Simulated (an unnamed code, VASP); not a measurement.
## Cross-check of In3As3H4 (InAs wire along [110], 24 atoms a period, H-terminated) between VASP and the unnamed code

Aim: how closely do two programs agree when they are given the same cell, functional and k mesh? Of the first pair: The structure shown is the start of the unnamed-code relaxation below; VASP solves that cell, so the two are compared at the walk's first step.

Program: the unnamed code. Level of theory: plane waves, with VASP 6.6.1 beside it; PBE. Results are calculated unless marked as measured.

## (1) Set-up

The cell holds 40 atoms: 16 H, 12 In and 12 As. Cell: a = 22.650 Å, b = 20.649 Å, c = 4.377 Å, α = 90.0°, β = 90.0°, γ = 90.0°. Vacuum lies along a and b. The structure's axis is c.

## (2) the unnamed code: relaxation, PBE

The unnamed code runs on its PAW soft_1 files.

The two programs are compared at the cell with which this relaxation starts, whose forces are those of its first step.

Input file input.yaml:

```yaml
crystal:
  lattice:
    - [22.65, 0.0, 0.0]
    - [0.0, 20.649, 0.0]
    - [0.0, 0.0, 4.3769909755]
  atoms:
    - { symbol: H, position: [0.150110375, 0.517396426, 0.0] }
    - { symbol: In, position: [0.195482714, 0.447012199, 0.0] }
    - { symbol: As, position: [0.400449602, 0.552997742, 0.0] }
    - { symbol: As, position: [0.400449602, 0.764968829, 0.0] }
    - { symbol: H, position: [0.439959223, 0.826258465, 0.0] }
    - { symbol: In, position: [0.468771898, 0.658983286, 0.0] }
    - { symbol: In, position: [0.468771898, 0.447012199, 0.0] }
    - { symbol: As, position: [0.673738785, 0.552997742, 0.0] }
    - { symbol: As, position: [0.673738785, 0.764968829, 0.0] }
    - { symbol: H, position: [0.713248406, 0.826258465, 0.0] }
    - { symbol: In, position: [0.742061081, 0.658983286, 0.0] }
    - { symbol: In, position: [0.742061081, 0.447012199, 0.0] }
    - { symbol: H, position: [0.224295389, 0.658983286, 0.210858508] }
    - { symbol: H, position: [0.78743342, 0.658983286, 0.332046358] }
    - { symbol: As, position: [0.26380501, 0.658983286, 0.5] }
    - { symbol: As, position: [0.26380501, 0.447012199, 0.5] }
    - { symbol: H, position: [0.286754967, 0.270642428, 0.5] }
    - { symbol: H, position: [0.286754967, 0.835353057, 0.5] }
    - { symbol: In, position: [0.332127306, 0.341026655, 0.5] }
    - { symbol: In, position: [0.332127306, 0.552997742, 0.5] }
    - { symbol: In, position: [0.332127306, 0.764968829, 0.5] }
    - { symbol: As, position: [0.537094193, 0.235041112, 0.5] }
    - { symbol: As, position: [0.537094193, 0.658983286, 0.5] }
    - { symbol: As, position: [0.537094193, 0.447012199, 0.5] }
    - { symbol: H, position: [0.56004415, 0.835353057, 0.5] }
    - { symbol: H, position: [0.576603814, 0.173751475, 0.5] }
    - { symbol: In, position: [0.605416489, 0.341026655, 0.5] }
    - { symbol: In, position: [0.605416489, 0.552997742, 0.5] }
    - { symbol: In, position: [0.605416489, 0.764968829, 0.5] }
    - { symbol: As, position: [0.810383377, 0.447012199, 0.5] }
    - { symbol: H, position: [0.849892998, 0.385722562, 0.5] }
    - { symbol: H, position: [0.849892998, 0.508301835, 0.5] }
    - { symbol: H, position: [0.78743342, 0.658983286, 0.667953642] }
    - { symbol: H, position: [0.224295389, 0.658983286, 0.789141492] }
    - { symbol: H, position: [0.150110375, 0.376627971, 0.0] }
    - { symbol: As, position: [0.400449602, 0.341026655, 0.0] }
    - { symbol: H, position: [0.423399558, 0.164656884, 0.0] }
    - { symbol: In, position: [0.468771898, 0.235041112, 0.0] }
    - { symbol: As, position: [0.673738785, 0.341026655, 0.0] }
    - { symbol: H, position: [0.713248406, 0.279737019, 0.0] }
kpoints:
  mp_grid: { grid: [1, 1, 19] }
scf:
  occupations: { method: fermi_dirac, width: 0.05 }
hamiltonian:
  xc: pbe
  pseudopotentials: { kind: paw, paw: { folder: soft_1 } }
relax:
  cell: { fix: [a, b, alpha, beta, gamma] }
  max_steps: 45
  f_tol: 0.03
```

Launch:

```console
dft run input.yaml --threads 4 --pin off --max-ram 16384MiB --backend cpu --events-out ev --progress --plain --runs-dir out
```

Numbers of over 12 decimals in the logs are rounded to 6 here.

Output:

```text
Engine: dft, aarch64-unknown-linux-gnu
Pseudopotentials: kind: paw
Pseudopotential: H, paw, valence charge 1, recommended cutoff 420 eV (normal), soft_1/H.paw
Pseudopotential: In, paw, valence charge 13, recommended cutoff 420 eV (normal), soft_1/In.paw
Pseudopotential: As, paw, valence charge 15, recommended cutoff 420 eV (normal), soft_1/As.paw
Functional definition: PBE
  parameter kappa = 0.804
  parameter beta = 0.066725
  exchange = pbe_x(kappa = kappa, mu = beta*pi^2/3)
  correlation = pbe_c(beta = beta)
Crystal: 40 atoms, lattice volume = 2047.118 Å³
Basis set: ecut = 420 eV, 40045 PW (Γ), exchange–correlation on 320×288×60 points (8 copies of the dense FFT grid, shifted against one another)
Bands: 216, of which v1, the nominal top of the filled ones, is band 176 counted from 1 (175 counted from 0)
Symmetry: 2 space group operations
Space group: Pm (ITA 6), of the structure as read, at distance tolerance 1.3e-4 Å
k-points: 10 of 19
Non-local potential: H, projectors of the file, l = 0: 2, l = 1: 1
Non-local potential: In, projectors of the file, l = 0: 2, l = 1: 2, l = 2: 2, l = 3: 1
Non-local potential: As, projectors of the file, l = 0: 2, l = 1: 2, l = 2: 3, l = 3: 1
PAW form: soft (Blöchl's): semilocal exchange-correlation on the pseudo side does not see the compensation charge
PAW one-centre angular grid: H, 110 points (default); XC on 64 Gauss nodes
PAW one-centre angular grid: In, 590 points (default); XC on 64 Gauss nodes
PAW one-centre angular grid: As, 590 points (default); XC on 64 Gauss nodes
Initial density: superposition of atomic densities (neutral atoms: chi_scale 0, normalization atom)
Initial wavefunctions: pseudopotential atomic-orbital guess
Functional: x = pbe(κ = 0.804, μ = 0.219515), c = pbe(β = 0.066725)
SCF iter   1: F=—  HF=-125706.913289 eV  |F-HF|=—  |Δ(HF+E_count)|=         —  Δρ=2.92e-2  dr2=2.44e1  ethr=3.10e-3  ⟨swp⟩=6.0  Hψ=8747  notcnv=0  defer=151
preconditioner: auto → Resta (q_TF=auto, 2.035 Å⁻¹)  ε∞=1.9  [insulator: Δε(μ)=0.945 eV  Ē_g=13.018 eV  σ=0.050 eV  W_gap=1.00  n_scr=308 (ndim 8)  ℏωp=12.5 eV  f_vac=0.540  D(μ)=0.00/eV (n_scr^D=0)  ε∞_Penn≈1.9  vacuum switching on, ρ_ref=1.2e-2 e/Å³]
SCF iter   2: F=—  HF=-125700.730362 eV  |F-HF|=—  |Δ(HF+E_count)|=    6.18e0  Δρ=1.20e-2  dr2=5.32e0  ethr=3.10e-3  ⟨swp⟩=3.1  Hψ=3514  notcnv=0  defer=332
preconditioner: auto → LDOS  [metal: Δε(μ)=0.035 eV  Ē_g=13.234 eV  σ=0.050 eV  W_gap=0.17  n_scr=308 (ndim 8)  ℏωp=12.5 eV  f_vac=0.552  D(μ)=2.50/eV (n_scr^D=8)  β→1.0]
SCF iter   3: F=—  HF=-125700.295808 eV  |F-HF|=—  |Δ(HF+E_count)|=   4.35e-1  Δρ=4.56e-3  dr2=2.75e0  ethr=1.51e-3  ⟨swp⟩=3.0  Hψ=3193  notcnv=0  defer=261
SCF iter   4: F=—  HF=-125699.970881 eV  |F-HF|=—  |Δ(HF+E_count)|=   3.25e-1  Δρ=2.33e-3  dr2=9.15e-1  ethr=7.82e-4  ⟨swp⟩=4.2  Hψ=4329  notcnv=0  defer=273
SCF iter   5: F=—  HF=-125699.824580 eV  |F-HF|=—  |Δ(HF+E_count)|=   1.46e-1  Δρ=8.09e-4  dr2=7.10e-2  ethr=2.60e-4  ⟨swp⟩=3.7  Hψ=2559  notcnv=0  defer=284
SCF iter   6: F=—  HF=-125699.815294 eV  |F-HF|=—  |Δ(HF+E_count)|=   9.29e-3  Δρ=2.46e-4  dr2=1.98e-3  ethr=2.02e-5  ⟨swp⟩=2.4  Hψ=2568  notcnv=0  defer=277
SCF iter   7: F=—  HF=-125699.815683 eV  |F-HF|=—  |Δ(HF+E_count)|=   3.89e-4  Δρ=9.57e-5  dr2=2.59e-4  ethr=5.62e-7  ⟨swp⟩=2.1  Hψ=3222  notcnv=0  defer=274
SCF iter   8: F=—  HF=-125699.815798 eV  |F-HF|=—  |Δ(HF+E_count)|=   1.14e-4  Δρ=3.63e-5  dr2=6.58e-5  ethr=7.35e-8  ⟨swp⟩=2.0  Hψ=3000  notcnv=0  defer=274
SCF iter   9: F=—  HF=-125699.815938 eV  |F-HF|=—  |Δ(HF+E_count)|=   1.41e-4  Δρ=1.36e-5  dr2=9.89e-6  ethr=1.87e-8  ⟨swp⟩=2.0  Hψ=3193  notcnv=0  defer=276
SCF iter  10: F=—  HF=-125699.815941 eV  |F-HF|=—  |Δ(HF+E_count)|=   2.42e-6  Δρ=6.50e-6  dr2=1.22e-6  ethr=2.81e-9  ⟨swp⟩=2.0  Hψ=2656  notcnv=0  defer=276
SCF iter  11: F=—  HF=-125699.815942 eV  |F-HF|=—  |Δ(HF+E_count)|=   1.40e-6  Δρ=3.26e-6  dr2=4.08e-7  ethr=3.47e-10  ⟨swp⟩=2.0  Hψ=2900  notcnv=0  defer=276
SCF iter  12: F=-125699.815943 eV  HF=-125699.815943 eV  |F-HF|=9.57e-8  |Δ(HF+E_count)|=   4.08e-7  Δρ=1.34e-6  dr2=5.24e-8  ethr=2.84e-11  ⟨swp⟩=3.0  Hψ=7723  notcnv=0
SCF 1 converged in 12 iterations: F = -125699.815943 eV  dr2 = 5.24e-8
  greatest PAW one-centre occupation: 0.999 electrons in one spin orbital (limit 2), on the As atom at site 14 (counted from 0), in its partial waves of l = 2
relax step   1: F+E_penalty+E_count = -125699.81594280 eV  Δ(F+E_penalty+E_count) = +0.000e0 eV  max|allowed force component| = 1.188e0 eV/Å  Δτ_max = 0.0000 Å  P = -0.127 GPa  Ω = 2047.118 Å³  fix = [a, b, alpha, beta, gamma]  reactions: a -0.198, b -0.620 GPa; gamma +0.037 GPa/rad  (12 SCF iters, dr2 threshold 1.00e-7 eV, accepted)
Crystal: 40 atoms, lattice volume = 2060.420 Å³
Basis set: ecut = 420 eV, 40305 PW (Γ), exchange–correlation on 320×288×60 points (8 copies of the dense FFT grid, shifted against one another)
[...]
SCF iter   2: F=—  HF=-125700.969396 eV  |F-HF|=—  |Δ(HF+E_count)|=   8.05e-3  Δρ=4.13e-5  dr2=1.24e-6  ethr=1.33e-9  ⟨swp⟩=3.0  Hψ=3714  notcnv=0
SCF iter   3: F=—  HF=-125700.973280 eV  |F-HF|=—  |Δ(HF+E_count)|=   3.88e-3  Δρ=5.10e-6  dr2=5.44e-7  ethr=3.52e-10  ⟨swp⟩=3.6  Hψ=4411  notcnv=0
[...]
basis re-selected at this cell: Δ(F+E_penalty+E_count) = -5.828e-3 eV, ΔP = +0.002 GPa vs the last step (what re-selecting the basis moved, of the pressure what is left beyond the Pulay correction that the steps carried, after the strain that the cell walked since its last selection, with what the two solves' SCF thresholds leave and, on support functions, any second-order correction that the steps lacked; it is no m [...]
SCF converged after 8 iterations
Free energy (F): -125700.973388 eV
Harris-Foulkes:  -125700.973388 eV  (|F-HF|=4.55e-9)
Internal energy: -125700.968758 eV  (E = F + TS)
E sigma→0 (E₀):  -125700.971073 eV
Entropy (-TS):   -0.004630 eV (-0.116 meV/atom)
Fermi energy:    -0.128341 eV
--- Per-component energies (eV) ---
  E_band       = -6676.319324
  E_kinetic    = 3985.815548
  E_local      = -211073.903442  (includes V_loc(G=0)·N_el)
  E_nonlocal   = -785.036400
  E_hartree    = 104005.541465
  E_xc         = -2686.231961
  E_vxc        = -2119.231199  (∫ρ·V_xc dr)
  E_paw        = -74688.124547  (= ΣΔE_a)
  E_vpaw       = -4695.034077  (= ΣTr[D̂ρ^β])
  E_aug_tail   = -0.012428  (compensation charges beyond the density's cutoff)
  E_ewald      = 55540.983008
  E_smearing   = -0.004630  (= −TS)
  E_closure    = -0.000000  (closes the sum)
  Σ components = -125700.973388   (vs F -125700.973388, Δ=0.00e0)
--- Forces (eV/Å), atoms counted from 1 ---
  atom   1  H     -0.00616323     0.00818905     0.00000000
  atom   2  In     0.02296180     0.00910616     0.00000000
  atom   3  As    -0.00035586    -0.00106043     0.00000000
  atom   4  As    -0.00077651     0.00196605     0.00000000
  atom   5  H     -0.00136574    -0.00033275     0.00000000
  atom   6  In     0.00324880    -0.00369304     0.00000000
  atom   7  In    -0.00208351     0.00153966     0.00000000
  atom   8  As    -0.00156025     0.00001559     0.00000000
  atom   9  As     0.00111985     0.00018037     0.00000000
  atom  10  H     -0.00221347     0.00165545     0.00000000
  atom  11  In     0.00263092    -0.00203133     0.00000000
  atom  12  In     0.00161057     0.00052620     0.00000000
  atom  13  H      0.00243409     0.00063904     0.00002451
  atom  14  H     -0.00032496     0.00029415     0.00213279
  atom  15  As    -0.00240323     0.00037820     0.00000000
  atom  16  As    -0.00079092    -0.00583927     0.00000000
  atom  17  H     -0.00127040     0.00124434     0.00000000
  atom  18  H      0.00075129    -0.00014496     0.00000000
  atom  19  In     0.00161368     0.00050303     0.00000000
  atom  20  In     0.00126542     0.00071369     0.00000000
  atom  21  In    -0.00217005    -0.00036909     0.00000000
  atom  22  As     0.00157112    -0.00026640     0.00000000
  atom  23  As    -0.00288346     0.00346765     0.00000000
  atom  24  As     0.00071717     0.00031823     0.00000000
[...]
atom  33  H     -0.00032496     0.00029415    -0.00213279
  atom  34  H      0.00243409     0.00063904    -0.00002451
  atom  35  H     -0.01744836    -0.01298163     0.00000000
  atom  36  As    -0.00366512     0.00101077     0.00000000
  atom  37  H      0.00154631    -0.00028853     0.00000000
  atom  38  In     0.00069314    -0.00046549     0.00000000
  atom  39  As     0.00082399    -0.00131537     0.00000000
  atom  40  H     -0.00051353    -0.00103696     0.00000000
  max |Σ_I F_I| component: 1.90e-6 eV/Å
--- Stress (GPa, compression-positive) ---
       -0.011418      -0.000844       0.000000
       -0.000844       0.002690       0.000000
        0.000000       0.000000       0.002584
  P = ⅓ Tr σ = -0.0020 GPa (-0.020 kbar)
--- Relaxed structure (10 steps of the walk, 10 accepted, 1 SCFs on fresh bases) ---
  F+E_penalty+E_count = -125700.97338760 eV   max|allowed force component| = 2.296e-2 eV/Å   (the final SCF, on the basis selected at the relaxed cell)
  cell:  # Å, volume = 2090.2411 Å³
    - [22.65, 0, 0.0]
    - [0, 20.649, 0.0]
    - [0.0, 0.0, 4.469193]
  atoms:
    - { symbol: H, position: [0.183744, 0.542330, 0] }
    - { symbol: In, position: [0.195879, 0.458447, 0] }
    - { symbol: As, position: [0.401759, 0.547926, 0] }
    - { symbol: As, position: [0.396276, 0.754636, 0] }
    - { symbol: H, position: [0.436497, 0.813836, 0] }
    - { symbol: In, position: [0.470993, 0.652228, 0] }
    - { symbol: In, position: [0.468421, 0.441088, 0] }
    - { symbol: As, position: [0.672557, 0.563087, 0] }
    - { symbol: As, position: [0.667962, 0.754603, 0] }
    - { symbol: H, position: [0.702001, 0.818587, 0] }
    - { symbol: In, position: [0.753987, 0.663307, 0] }
    - { symbol: In, position: [0.732735, 0.455809, 0] }
    - { symbol: H, position: [0.233660, 0.653255, 0.248550] }
    - { symbol: H, position: [0.789242, 0.659355, 0.346503] }
    - { symbol: As, position: [0.278902, 0.653214, 0.5] }
    - { symbol: As, position: [0.262471, 0.437924, 0.5] }
    - { symbol: H, position: [0.293793, 0.258985, 0.5] }
    - { symbol: H, position: [0.284344, 0.837503, 0.5] }
    - { symbol: In, position: [0.330537, 0.333293, 0.5] }
    - { symbol: In, position: [0.335717, 0.534804, 0.5] }
    - { symbol: In, position: [0.331555, 0.771293, 0.5] }
    - { symbol: As, position: [0.531244, 0.239474, 0.5] }
    - { symbol: As, position: [0.536737, 0.659673, 0.5] }
    - { symbol: As, position: [0.536461, 0.448159, 0.5] }
    - { symbol: H, position: [0.558497, 0.838539, 0.5] }
    - { symbol: H, position: [0.574208, 0.182481, 0.5] }
    - { symbol: In, position: [0.600565, 0.341704, 0.5] }
    - { symbol: In, position: [0.605050, 0.554273, 0.5] }
    - { symbol: In, position: [0.602470, 0.769067, 0.5] }
    - { symbol: As, position: [0.800453, 0.449522, 0.5] }
    - { symbol: H, position: [0.843118, 0.392705, 0.5] }
    - { symbol: H, position: [0.845979, 0.503476, 0.5] }
    - { symbol: H, position: [0.789242, 0.659355, 0.653497] }
    - { symbol: H, position: [0.233660, 0.653255, 0.751450] }
    - { symbol: H, position: [0.140847, 0.399863, 0] }
    - { symbol: As, position: [0.399519, 0.337743, 0] }
    - { symbol: H, position: [0.429429, 0.154904, 0] }
    - { symbol: In, position: [0.463271, 0.230507, 0] }
    - { symbol: As, position: [0.668282, 0.348162, 0] }
    - { symbol: H, position: [0.711804, 0.291682, 0] }
```

It took 33 min on 4 threads of Arm Neoverse V1, shared host; peak memory 8.4 GiB.

## (3) VASP: single point, PBE, start cell, pair 1

The same cell, functional, mesh and smearing now go to VASP, with its own data sets.

Lines of VASP's logs that name or quote its potential files are left out.

Input file INCAR:

```
SYSTEM = In3As3H4
PREC = Accurate
ENCUT = 400
EDIFF = 1E-06
NELM = 120
ISMEAR = -1
SIGMA = 0.05
LREAL = Auto
ALGO = Normal
GGA = PE
NBANDS = 144
LORBIT = 11
LWAVE = .FALSE.
LCHARG = .FALSE.
ISIF = 2
LASPH = .TRUE.
GGA_COMPAT = .FALSE.
EFERMI = MIDGAP
KPAR = 4
```

Input file POSCAR:

```
In3As3H4
1.0
   22.6500000000      0.0000000000      0.0000000000
    0.0000000000     20.6490000000      0.0000000000
    0.0000000000      0.0000000000      4.3769910000
H In As
16 12 12
Direct
    0.1501103753      0.5173964357      0.0000000000
    0.4399592053      0.8262584629      0.0000000000
    0.7132483885      0.8262584629      0.0000000000
    0.2242954084      0.6589832922      0.2108585556
    0.7874334216      0.6589832922      0.3320463762
    0.2867549669      0.2706424040      0.5000000000
    0.2867549669      0.8353530437      0.5000000000
    0.5600441501      0.8353530437      0.5000000000
    0.5766037969      0.1737514650      0.5000000000
    0.8498929801      0.3857225532      0.5000000000
    0.8498929801      0.5083018548      0.5000000000
    0.7874334216      0.6589832922      0.6679536238
    0.2242954084      0.6589832922      0.7891414444
    0.1501103753      0.3766279723      0.0000000000
    0.4233995585      0.1646568841      0.0000000000
    0.7132483885      0.2797370333      0.0000000000
    0.1954826932      0.4470122040      0.0000000000
    0.4687718764      0.6589832922      0.0000000000
    0.4687718764      0.4470122040      0.0000000000
    0.7420610596      0.6589832922      0.0000000000
    0.7420610596      0.4470122040      0.0000000000
    0.3321272848      0.3410266357      0.5000000000
    0.3321272848      0.5529977239      0.5000000000
    0.3321272848      0.7649688120      0.5000000000
    0.6054164680      0.3410266357      0.5000000000
    0.6054164680      0.5529977239      0.5000000000
    0.6054164680      0.7649688120      0.5000000000
    0.4687718764      0.2350411158      0.0000000000
    0.4004495806      0.5529977239      0.0000000000
    0.4004495806      0.7649688120      0.0000000000
    0.6737387638      0.5529977239      0.0000000000
    0.6737387638      0.7649688120      0.0000000000
    0.2638049890      0.6589832922      0.5000000000
    0.2638049890      0.4470122040      0.5000000000
    0.5370941722      0.2350411158      0.5000000000
    0.5370941722      0.6589832922      0.5000000000
    0.5370941722      0.4470122040      0.5000000000
    0.8103833554      0.4470122040      0.5000000000
    0.4004495806      0.3410266357      0.0000000000
    0.6737387638      0.3410266357      0.0000000000
```

Input file KPOINTS:

```
Automatic mesh
0
Gamma
1 1 19
0 0 0
```

Potentials, in the order of the species: H, In_d and As (PBE family, release 64).

Launch:

```console
mpirun -np 4 vasp_std
```

Output:

```text
[banner, memory and clock lines left out]
running    4 mpi-ranks, on    1 nodes
[...]
LDA part: xc-table for (Slater+PW92), standard interpolation
 POSCAR, INCAR and KPOINTS ok, starting setup
[...]
entering main loop
       N       E                     dE             d eps       ncg     rms          rms(c)
DAV:   1     0.174617050210E+04    0.17462E+04   -0.81462E+04  3568   0.110E+03
DAV:   2     0.545167150219E+02   -0.16917E+04   -0.16543E+04  3328   0.307E+02
DAV:   3    -0.135018359938E+03   -0.18954E+03   -0.18834E+03  3384   0.145E+02
DAV:   4    -0.145022196138E+03   -0.10004E+02   -0.99715E+01  3496   0.349E+01
[...]
DAV:  29    -0.138025879495E+03   -0.66820E-05   -0.29298E-07  2000   0.936E-04    0.748E-04
DAV:  30    -0.138025881654E+03   -0.21591E-05   -0.96370E-08  2144   0.626E-04    0.559E-04
DAV:  31    -0.138025882482E+03   -0.82755E-06   -0.30643E-08  2048   0.475E-04
   1 F= -.13802588E+03 E0= -.13801705E+03  d E =-.176745E-01
```

Hardware: 4 MPI ranks of Intel Xeon Platinum 8375C at 2.90GHz (Ice Lake), shared host.

Parts of OUTCAR (step 3):

```text
  Total       -3.0788383     -8.3343291      4.8475094     -0.4729713      0.0000000      0.0000000
  in kB       -2.4096534     -6.5228643      3.7939042     -0.3701711      0.0000000      0.0000000
  external PRESSURE =      -1.7128712 kB  Pullay stress =       0.0000000 kB

 POSITION                                       TOTAL-FORCE (eV/Angst)
 -----------------------------------------------------------------------------------
      3.40000     10.68372      0.00000         0.287174      0.070628      0.000000
      9.96508     17.06141      0.00000        -0.335637     -0.292654      0.000000
     16.15508     17.06141      0.00000        -0.209759     -0.327453      0.000000
      5.08029     13.60735      0.92293        -0.089374      0.067583      0.582919
     17.83537     13.60735      1.45336        -0.107415     -0.072689      0.094268
      6.49500      5.58850      2.18850         0.244588      0.254125      0.000000
      6.49500     17.24920      2.18850         0.173545     -0.286214      0.000000
     12.68500     17.24920      2.18850         0.069718     -0.213527      0.000000
     13.06008      3.58779      2.18850        -0.119216      0.306125      0.000000
     19.25008      7.96479      2.18850         0.113652      0.609763      0.000000
     19.25008     10.49592      2.18850         0.071429     -0.621510      0.000000
     17.83537     13.60735      2.92363        -0.107415     -0.072689     -0.094268
      5.08029     13.60735      3.45406        -0.089374      0.067583     -0.582919
      3.40000      7.77699      0.00000         0.338632      0.117423      0.000000
[...]
-----------------------------------------------------------------------------------
    total drift:                                0.055098     -0.021794     -0.000020

  FREE ENERGIE OF THE ION-ELECTRON SYSTEM (eV)
  ---------------------------------------------------
  free  energy   TOTEN  =      -138.0258824820 eV

  energy  without entropy=     -138.0082079831  energy(sigma->0) =     -138.01704523

[... 3 further parts left out ...]
[key lines of the parts left out:]
E-fermi :  -1.0845
```

The gap is under twice the smearing width, so the edge states are partly filled and the run can't tell a small gap from a semimetal.

(Part 1 of 2 ends here.)

[Lines on the potential files, build, host, timing and source positions are cut from VASP's logs without a mark.]

[Logs are printed without paths, hosts, clocks, repeated set-up lines and the standing remarks that a program may print on its own settings, such as how far it seeks lower states.]

[Hosts, paths, dates, database ids (printed as entryN), source tags and the programs' standing remarks are cut or masked in the printed files.]

[VASP runs that did not converge can be left out without a line of their own.]
